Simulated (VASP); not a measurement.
Method: RPBE GGA, VASP's PBE PAW potentials (set 64) (plane waves; VASP 6.6.1).

A VASP calculation is set up with these files.

**INCAR**
```
ALGO  =  Normal
EDIFF  =  1E-6
EDIFFG  =  -0.01
ENCUT  =  520
GGA  =  RP
IBRION  =  2
ISIF  =  3
ISMEAR  =  0
LASPH  =  .True.
LCHARG  =  .False.
LMAXMIX  =  4
LREAL  =  .False.
LWAVE  =  .False.
NELM  =  100
NSW  =  60
PREC  =  Accurate
SIGMA  =  0.05
SYSTEM  =  Sn
```

File POSCAR:
```
Sn
1.0
  0.0000000000   3.2445000000   3.2445000000
  3.2445000000   0.0000000000   3.2445000000
  3.2445000000   3.2445000000   0.0000000000
Sn
2
Cart
  0.0000000000   0.0000000000   0.0000000000
  1.6222500000   1.6222500000   1.6222500000
```

**KPOINTS**
```
Regular mesh
0
Gamma
  6 6 6
```

POTCAR, in this order: Sn_d (PBE.64 set). Program: vasp_std.

Task: What will the output report for the number of irreducible k-points (NKPTS), largest plane-wave count, number of space-group operations, FFT grid (NGX, NGY, NGZ)?

Result: 
```yaml
number of irreducible k-points (NKPTS): 16
largest_plane_wave_count: 1868
number_of_space_group_operations: 48
FFT grid (NGX, NGY, NGZ): 36 × 36 × 36
```

The compound is Sn in the diamond structure, grey tin, stable below 13 °C. This run relaxes it. Symmetry was kept, so distortions that lower it aren't found.
